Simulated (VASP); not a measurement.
Level of theory: PBE GGA, VASP's PBE PAW potentials (set 64) (plane waves; VASP).

A VASP calculation is set up with these files.

**POSCAR**
```
Na(111) slab
1
    5.9240410642     0.0000000000     0.0000000000
   -2.9620205321     5.1303697141     0.0000000000
    0.0000000000     0.0000000000    29.2606289936
Na
12
Direct
  0.3333330000   0.6666670000   0.2740070430
  0.0000000000   0.0000000000   0.3149476586
  0.6666670000   0.3333330000   0.3523788798
  0.3333330000   0.6666670000   0.3960262697
  0.0000000000   0.0000000000   0.4377642741
  0.6666670000   0.3333330000   0.4792713007
  0.3333330000   0.6666670000   0.5207286993
  0.0000000000   0.0000000000   0.5622357259
  0.6666670000   0.3333330000   0.6039737303
  0.3333330000   0.6666670000   0.6476211202
  0.0000000000   0.0000000000   0.6850523414
  0.6666670000   0.3333330000   0.7259929570
```

File KPOINTS:
```
Automatic
0
G
6 6 1
```

### INCAR
```
SYSTEM = Na(111) slab
PREC = Normal; ENCUT = 400; LREAL = .FALSE.
LASPH = .TRUE.
EDIFF = 1E-6; NELM = 100; NELMIN = 4
ALGO = Normal
ISMEAR = 1; SIGMA = 0.1
GGA = PE
LWAVE = .FALSE.; LCHARG = .FALSE.; LORBIT = 11
LVHAR = .TRUE.
DIPOL = 0.5 0.5 0.5
LDIPOL = .TRUE.; IDIPOL = 3
```

POTCAR, in this order: Na_pv (PBE.64 set). Program: vasp_std. Read from the step before: WAVECAR.

Output of the run:

### OUTCAR
```
 ion  position               nearest neighbor table
   1  0.333  0.667  0.274-
   2  0.000  0.000  0.315-
   3  0.667  0.333  0.352-
   4  0.333  0.667  0.396-
   5  0.000  0.000  0.438-
   6  0.667  0.333  0.479-
   7  0.333  0.667  0.521-
   8  0.000  0.000  0.562-
   9  0.667  0.333  0.604-
  10  0.333  0.667  0.648-
  11  0.000  0.000  0.685-
  12  0.667  0.333  0.726-
  LATTYP: Found a hexagonal cell.
 ALAT       =     5.9240410642
 C/A-ratio  =     4.9393021886
 Subroutine PRICEL returns:
 Original cell was already a primitive cell.
 Subroutine GETGRP returns: Found 12 space group operations
The static configuration has the point symmetry D_3d.
The dynamic configuration has the point symmetry D_3d.
 Subroutine INISYM returns: Found 12 space group operations
 Subroutine IBZKPT returns following result:
 Found      7 irreducible k-points:

 Following reciprocal coordinates:
            Coordinates               Weight
  0.000000  0.000000  0.000000      1.000000
  0.166667 -0.000000  0.000000      6.000000
  0.333333  0.000000  0.000000      6.000000
  0.500000 -0.000000  0.000000      3.000000
  0.166667  0.166667  0.000000      6.000000
  0.333333  0.166667  0.000000     12.000000
  0.333333  0.333333  0.000000      2.000000
   k-points           NKPTS =      7   k-points in BZ     NKDIM =      7   number of bands    NBANDS=     50
   number of dos      NEDOS =    301   number of ions     NIONS =     12
   total plane-waves  NPLWV = 129600
   dimension x,y,z NGX =    30 NGY =   30 NGZ =  144
   dimension x,y,z NGXF=    60 NGYF=   60 NGZF=  288
   ions per type =              12
...
```

### OSZICAR
```
       N       E                     dE             d eps       ncg     rms          rms(c)
DAV:   1    -0.147240263254E+02   -0.14724E+02   -0.48989E-05   740   0.363E-02    0.444E-03
DAV:   2    -0.147240212122E+02    0.51132E-05   -0.45434E-05   496   0.251E-02    0.257E-03
DAV:   3    -0.147240196804E+02    0.15318E-05   -0.66197E-06   500   0.111E-02    0.128E-03
DAV:   4    -0.147240191429E+02    0.53757E-06   -0.24726E-06   502   0.568E-03
   1 F= -.14724019E+02 E0= -.14725678E+02  d E =0.497781E-02
```

File OUTCAR:
```
------------------------ aborting loop because EDIFF is reached ----------------------------------------
  FORCE on cell =-STRESS in cart. coord.  units (eV):
  Direction    XX          YY          ZZ          XY          YZ          ZX
  --------------------------------------------------------------------------------------
  Total       -0.9754858     -0.9754857     -0.8020660     -0.0000000     -0.0000000      0.0000000
  in kB       -1.7574427     -1.7574424     -1.4450081     -0.0000000     -0.0000000      0.0000000
  external PRESSURE =      -1.6532977 kB  Pullay stress =       0.0000000 kB
  volume of cell :      889.30
      direct lattice vectors                 reciprocal lattice vectors
     5.924041064  0.000000000  0.000000000     0.168803691  0.097458863  0.000000000
    -2.962020532  5.130369714  0.000000000     0.000000000  0.194917726  0.000000000
     0.000000000  0.000000000 29.260628994     0.000000000  0.000000000  0.034175615
 POSITION                                       TOTAL-FORCE (eV/Angst)
 -----------------------------------------------------------------------------------
     -0.00000      3.42025      8.01762        -0.000000      0.000000      0.018983
      0.00000      0.00000      9.21557        -0.000000      0.000000      0.024741
      2.96202      1.71012     10.31083        -0.000000      0.000000     -0.022462
     -0.00000      3.42025     11.58798        -0.000000     -0.000000      0.007087
      0.00000      0.00000     12.80926        -0.000000     -0.000000      0.011735
      2.96202      1.71012     14.02378         0.000000      0.000000     -0.015229
     -0.00000      3.42025     15.23685         0.000000     -0.000000      0.015229
      0.00000      0.00000     16.45137        -0.000000      0.000000     -0.011735
      2.96202      1.71012     17.67265        -0.000000      0.000000     -0.007087
     -0.00000      3.42025     18.94980         0.000000     -0.000000      0.022462
      0.00000      0.00000     20.04506        -0.000000      0.000000     -0.024741
      2.96202      1.71012     21.24301         0.000000     -0.000000     -0.018983
 -----------------------------------------------------------------------------------
    total drift:                                0.000000      0.000000      0.000000
  FREE ENERGIE OF THE ION-ELECTRON SYSTEM (eV)
  ---------------------------------------------------
  free  energy   TOTEN  =       -14.7240191429 eV

  energy  without entropy=      -14.7289969530  energy(sigma->0) =      -14.72567841

 total charge

# of ion       s       p       d       tot
------------------------------------------
    1        0.107   5.951   0.000   6.058
    2        0.105   5.960   0.000   6.065
    3        0.096   5.963   0.000   6.058
    4        0.094   5.966   0.000   6.060
    5        0.099   5.964   0.000   6.062
    6        0.096   5.965   0.000   6.061
    7        0.096   5.965   0.000   6.061
    8        0.099   5.964   0.000   6.062
    9        0.094   5.966   0.000   6.060
   10        0.096   5.963   0.000   6.058
   11        0.105   5.960   0.000   6.065
   12        0.107   5.951   0.000   6.058
--------------------------------------------------
tot          1.191  71.538   0.000  72.728
```
(Selected blocks of OUTCAR.)

**OUTCAR**
```
 val. band max:       -1.1932896282   @ k =   0.1667  -0.0000   0.0000

 cond. band min:      -1.0865379024   @ k =   0.3333   0.1667   0.0000


 Fermi energy:        -1.1415189824

 k-point     1 :       0.0000    0.0000    0.0000
  band No.  band energies     occupation
      1     -26.4953      2.00000
      2     -26.4953      2.00000
      3     -26.4869      2.00000
      4     -26.4869      2.00000
      5     -26.4869      2.00000
      6     -26.4869      2.00000
      7     -26.1984      2.00000
      8     -26.1983      2.00000
      9     -26.1893      2.00000
     10     -26.1892      2.00000
     11     -26.1892      2.00000
     12     -26.1892      2.00000
     13     -26.1045      2.00000
     14     -26.1045      2.00000
     15     -26.1045      2.00000
     16     -26.1045      2.00000
     17     -26.1036      2.00000
     18     -26.1036      2.00000
     19     -26.0384      2.00000
     20     -26.0363      2.00000
     21     -26.0362      2.00000
     22     -26.0349      2.00000
     23     -26.0349      2.00000
     24     -26.0264      2.00000
     25     -26.0197      2.00000
     26     -26.0197      2.00000
     27     -26.0195      2.00000
     28     -26.0191      2.00000
     29     -26.0191      2.00000
     30     -26.0184      2.00000
     31     -26.0058      2.00000
     32     -26.0057      2.00000
     33     -25.9961      2.00000
     34     -25.9941      2.00000
     35     -25.9917      2.00000
     36     -25.9916      2.00000
     37      -4.2578      2.00000
     38      -3.8717      2.00000
     39      -3.1939      2.00000
     40      -2.3043      2.00000
     41      -1.3472      2.01323
     42      -0.3794     -0.00000
     43       0.5164     -0.00000
     44       1.0793      0.00000
     45       1.0794      0.00000
     46       1.1018      0.00000
     47       1.1018      0.00000
     48       1.2894      0.00000
     49       1.4178      0.00000
     50       1.4179      0.00000

...
```

The cell is a thin slab with vacuum, built from Na (bcc): (111) face.
